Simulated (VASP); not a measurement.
VASP runs on Sn (diamond) share one base input (PBE GGA, plane waves, VASP's PBE PAW potentials (set 64)) and change the settings named in each case.

POSCAR:
```
Sn
4.6097870
  0.0000000000   0.7086032392   0.7056072222
  0.7069855939   0.0000000000   0.7056072222
  0.7069855939   0.7086032392   0.0000000000
Sn
2
Cart
  0.0000000000   0.0000000000   0.0000000000
  0.3724329410   0.3543016196   0.3528036111
```

### KPOINTS
```
Regular mesh
0
Gamma
 6 6 6
```

INCAR:
```
ALGO=Normal
EDIFF=1E-6
ENCUT=400
GGA=PE
ISIF=2
ISMEAR=0
LASPH=.True.
LCHARG=.False.
LMAXMIX=4
LREAL=.False.
LWAVE=.False.
NELM=100
PREC=Accurate
SIGMA=0.05
SYSTEM=Sn
```

POTCAR, in this order: Sn_d (PBE.64 set). Program: vasp_std.

```csv
change,E(σ→0) (eV/atom),largest force (eV/Å)
base run,-3.7980,0.665
NELECT = 27.5,___,___
NELECT = 27.9,-4.0634,0.572
NELECT = 27.98,-3.8516,0.651
NELECT = 28.02,___,___
NELECT = 28.1,-3.5190,0.681
NELECT = 28.5,-2.2816,0.578
```

Question: Fill in the missing entries.

Answer: 
- NELECT = 27.5, E(σ→0) (eV/atom): -5.0214
- NELECT = 27.5, largest force (eV/Å): 0.450
- NELECT = 28.02, E(σ→0) (eV/atom): -3.7434
- NELECT = 28.02, largest force (eV/Å): 0.661

Charged cells carry a uniform compensating background. Their total energies depend on the arbitrary zero of the average potential, so the fall in energy as electrons are removed doesn't mean that the crystal gives them up freely. The 6×6×6 mesh is coarse for a cell without a gap, so small changes in force between neighbouring rows can come from the mesh. Unless said otherwise, spin-orbit coupling is left out, though it shifts the bands of the heavy elements here.

Left out are runs that ran out of time, are held back, or changed the cell or the kind of run, fixed moments of cells without a moment, rows past the twelfth, gaps on odd meshes, pressures of charged cells and columns that move by less than the noise.

The compound is Sn in the diamond structure, grey tin, stable below 13 °C. The cell was not relaxed at this level, it is distorted from the ideal structure.
